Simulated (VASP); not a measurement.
These are PBE GGA, VASP's PBE PAW potentials (set 64) (plane waves; VASP 6.6.1) values and carry that method's errors.

VASP input:

KPOINTS:
```
Automatic mesh
0
Gamma
8 8 8
0 0 0
```

### POSCAR
```
AuAl2
1
    0.0000000000     3.0155470000     3.0768290000
    3.0552330000     0.0000000000     3.0768290000
    3.0552330000     3.0155470000     0.0000000000
Al Au
2 1
Direct
  0.2500000000   0.2500000000   0.2500000000
  0.7500000000   0.7500000000   0.7500000000
 -0.0099650000   0.0099650000   0.0099650000
```

INCAR:
```
! general
SYSTEM =AuAl2
PREC   =Accurate
ENCUT  =400   ! plane-wave cut-off (eV)
LREAL  =F
LASPH  =T   ! aspherical one-centre terms

! electronic loop
EDIFF  =1E-6
NELM   =100   ! most electronic steps
ALGO   =Normal   ! blocked Davidson
LMAXMIX=6   ! l cut-off of mixed one-centre charges

! smearing
ISMEAR =1   ! Methfessel-Paxton
SIGMA  =0.1   ! width (eV)

! functional
GGA    =PE

! ions
ISIF   =2   ! forces and stress, cell fixed

! output
LWAVE  =F
LCHARG =F
```

POTCAR, in this order: Al Au (PBE.64 set). Program: vasp_std.

The run wrote:

File OUTCAR:
```
 ion  position               nearest neighbor table
   1  0.250  0.250  0.250-   3 2.61   3 2.61   3 2.68   3 2.68   2 3.02   2 3.02   2 3.06   2 3.06
                             2 3.08   2 3.08
   2  0.750  0.750  0.750-   3 2.61   3 2.61   3 2.68   3 2.68   1 3.02   1 3.02   1 3.06   1 3.06
                             1 3.08   1 3.08
   3  0.990  0.010  0.010-   1 2.61   2 2.61   2 2.61   1 2.61   2 2.68   1 2.68   1 2.68   2 2.68
  LATTYP: Found a face centered orthorhombic cell.
 ALAT       =     6.0310940000
 B/A-ratio  =     1.0131604648
 C/A-ratio  =     1.0203220179
 Subroutine PRICEL returns:
 Original cell was already a primitive cell.
 Subroutine GETGRP returns: Found  4 space group operations
The static configuration has the point symmetry C_2v.
The dynamic configuration has the point symmetry C_2v.
 Subroutine INISYM returns: Found  4 space group operations
 Subroutine IBZKPT returns following result:
 Found     95 irreducible k-points:

 Following reciprocal coordinates:
            Coordinates               Weight
  0.000000  0.000000  0.000000      1.000000
  0.125000 -0.000000  0.000000      8.000000
  0.250000 -0.000000  0.000000      8.000000
  0.375000 -0.000000 -0.000000      8.000000
...
```

**OSZICAR**
```
       N       E                     dE             d eps       ncg     rms          rms(c)
DAV:   1     0.464595242922E+02    0.46460E+02   -0.59968E+03  2432   0.929E+02
DAV:   2    -0.117037925571E+02   -0.58163E+02   -0.53776E+02  2616   0.175E+02
DAV:   3    -0.132031514440E+02   -0.14994E+01   -0.14806E+01  2848   0.277E+01
DAV:   4    -0.132155520392E+02   -0.12401E-01   -0.12394E-01  2708   0.296E+00
DAV:   5    -0.132157479957E+02   -0.19596E-03   -0.19595E-03  2884   0.393E-01    0.858E+00
DAV:   6    -0.121076575556E+02    0.11081E+01   -0.62993E+00  2520   0.280E+01    0.408E+00
DAV:   7    -0.120338285632E+02    0.73829E-01   -0.30109E-01  2404   0.639E+00    0.183E+00
DAV:   8    -0.120074249628E+02    0.26404E-01   -0.29358E-02  2632   0.130E+00    0.407E-01
DAV:   9    -0.120062685870E+02    0.11564E-02   -0.40398E-03  2588   0.757E-01    0.189E-01
DAV:  10    -0.120064194876E+02   -0.15090E-03   -0.27515E-04  2452   0.132E-01    0.353E-02
DAV:  11    -0.120064157021E+02    0.37855E-05   -0.11034E-05  2744   0.283E-02    0.127E-02
DAV:  12    -0.120064179693E+02   -0.22673E-05   -0.41257E-06  2416   0.143E-02    0.410E-03
DAV:  13    -0.120064180663E+02   -0.96980E-07   -0.52332E-07  1688   0.690E-03
   1 F= -.12006418E+02 E0= -.12006133E+02  d E =-.856538E-03
```

File OUTCAR:
```
------------------------ aborting loop because EDIFF is reached ----------------------------------------
  FORCE on cell =-STRESS in cart. coord.  units (eV):
  Direction    XX          YY          ZZ          XY          YZ          ZX
  --------------------------------------------------------------------------------------
  Total       -0.7531889     -0.6378792     -0.7113832      0.0000000      0.0000000      0.0000000
  in kB      -21.2848566    -18.0262439    -20.1034417      0.0000000      0.0000000      0.0000000
  external PRESSURE =     -19.8048474 kB  Pullay stress =       0.0000000 kB
  volume of cell :       56.69
      direct lattice vectors                 reciprocal lattice vectors
     0.000000000  3.015547000  3.076829000    -0.163653640  0.165807397  0.162504969
     3.055233000  0.000000000  3.076829000     0.163653640 -0.165807397  0.162504969
     3.055233000  3.015547000  0.000000000     0.163653640  0.165807397 -0.162504969
 POSITION                                       TOTAL-FORCE (eV/Angst)
 -----------------------------------------------------------------------------------
      1.52762      1.50777      1.53841         0.207007      0.000000      0.000000
      4.58285      4.52332      4.61524         0.207007      0.000000      0.000000
      0.06089      3.01555      3.07683        -0.414014      0.000000      0.000000
 -----------------------------------------------------------------------------------
    total drift:                               -0.000065     -0.000001     -0.000000
  FREE ENERGIE OF THE ION-ELECTRON SYSTEM (eV)
  ---------------------------------------------------
  free  energy   TOTEN  =       -12.0064180663 eV

  energy  without entropy=      -12.0055615283  energy(sigma->0) =      -12.00613255
```
(Selected blocks of OUTCAR.)

**OUTCAR**
```
 val. band max:        7.2086852443   @ k =   0.5000   0.1250  -0.0000

 cond. band min:       7.2352690704   @ k =  -0.1250   0.0000   0.1250


 Fermi energy:         7.2322889389

 k-point     1 :       0.0000    0.0000    0.0000
  band No.  band energies     occupation
      1      -2.9573      2.00000
      2       0.8979      2.00000
      3       0.9029      2.00000
      4       0.9174      2.00000
      5       1.7888      2.00000
      6       1.8301      2.00000
      7       9.1391     -0.00000
      8      10.0969      0.00000
      9      10.1797      0.00000
     10      10.2482      0.00000
     11      10.8157      0.00000
     12      10.9772      0.00000

 k-point     2 :       0.1250   -0.0000    0.0000
  band No.  band energies     occupation
      1      -2.7607      2.00000
      2       0.8388      2.00000
      3       0.9481      2.00000
      4       0.9594      2.00000
      5       1.7817      2.00000
      6       1.8197      2.00000
      7       7.7458     -0.00000
      8       9.3787      0.00000
      9       9.4569      0.00000
     10       9.5343      0.00000
     11      11.6004      0.00000
     12      11.6761      0.00000

 k-point     3 :       0.2500   -0.0000    0.0000
  band No.  band energies     occupation
      1      -2.1981      2.00000
      2       0.7094      2.00000
      3       1.0507      2.00000
      4       1.0568      2.00000
      5       1.7944      2.00000
      6       1.8197      2.00000
      7       5.2673      2.00000
      8       8.5314     -0.00000
      9       8.6104     -0.00000
     10       9.7483      0.00000
     11      11.2962      0.00000
     12      11.4296      0.00000

 k-point     4 :       0.3750   -0.0000   -0.0000
  band No.  band energies     occupation
      1      -1.4167      2.00000
      2       0.7035      2.00000
      3       1.1177      2.00000
      4       1.1260      2.00000
      5       1.8668      2.00000
      6       1.8725      2.00000
...
```

Unless said otherwise, spin-orbit coupling is left out, though it shifts the bands of the heavy elements here.

The compound is AuAl2 in the fluorite structure. The cell was not relaxed at this level, atoms are displaced from their ideal sites. The electron count is odd and the run is not spin-polarised, which forces a metal.
